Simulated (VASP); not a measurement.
Input of a VASP 6.6.1 run:

INCAR

```
  PREC = Accurate
  ENCUT = 600
  EDIFF = 1E-6
  ISMEAR = -1
  SIGMA = 0.05
  LREAL = False
  LASPH = True
  NELM = 60
  ALGO = Normal
  ISIF = 3
  LWAVE = False
  LCHARG = False
  GGA = PE
  IVDW = 1
  IBRION = 2
  NSW = 40
  EDIFFG = -0.01
```

The input KPOINTS:

```
regular mesh
0
Gamma
  7 7 4
```

The input POSCAR:

```
CaBeBC
1.0
    3.3087300000      0.0000000000      0.0000000000
   -1.6543600000      2.8654400000      0.0000000000
    0.0000000000      0.0000000000      5.1304400000
Ca Be B C
1 1 1 1
Direct
    0.3333300000      0.6666700000      0.5285500000
    0.0000000000      0.0000000000      0.9787300000
    0.6666700000      0.3333300000      0.1480200000
    0.6666700000      0.3333300000      0.8683300000
```

Potentials or basis: VASP PAW PBE potentials, release 64 (Ca_sv, Be, B, C).

Launch:

```bash
$ cat potpaw_PBE.64/Ca_sv/POTCAR potpaw_PBE.64/Be/POTCAR potpaw_PBE.64/B/POTCAR potpaw_PBE.64/C/POTCAR > POTCAR
$ mpirun -np 1 vasp_std > vasp.out
```

Task: Estimate the relaxed cell.

Result: a = 3.260 Å, b = 3.260 Å, c = 5.114 Å, α = 90.00°, β = 90.00°, γ = 120.00°.

Task: What does it give for the relaxed volume?

Result: 11.77 Å³/atom.

Task: Predict the dispersion energy per atom.

Result: -0.246 eV.

Final structure:
```cif
data_structure
_symmetry_space_group_name_H-M 'P 1'
_symmetry_Int_Tables_number 1
_cell_length_a 3.2602
_cell_length_b 3.2602
_cell_length_c 5.1140
_cell_angle_alpha 90.000
_cell_angle_beta 90.000
_cell_angle_gamma 120.000
_cell_volume 47.07
loop_
_atom_site_label
_atom_site_type_symbol
_atom_site_fract_x
_atom_site_fract_y
_atom_site_fract_z
_atom_site_occupancy
Ca1 Ca 0.33333 0.66667 0.52818 1
Be1 Be 0.00000 0.00000 0.98027 1
B1 B 0.66667 0.33333 0.14731 1
C1 C 0.66667 0.33333 0.86787 1
```

Caveat: atom-pairwise D2, TS and ULG terms overbind metals; pairwise dispersion overbinds metals, which lowers pressure and volume.

Run time: the PBE+D2 cell relaxation behind this (4 atoms in its input) took 2.6 min on one MPI rank of Intel Xeon Platinum 8488C (Sapphire Rapids). The host was shared with other jobs.
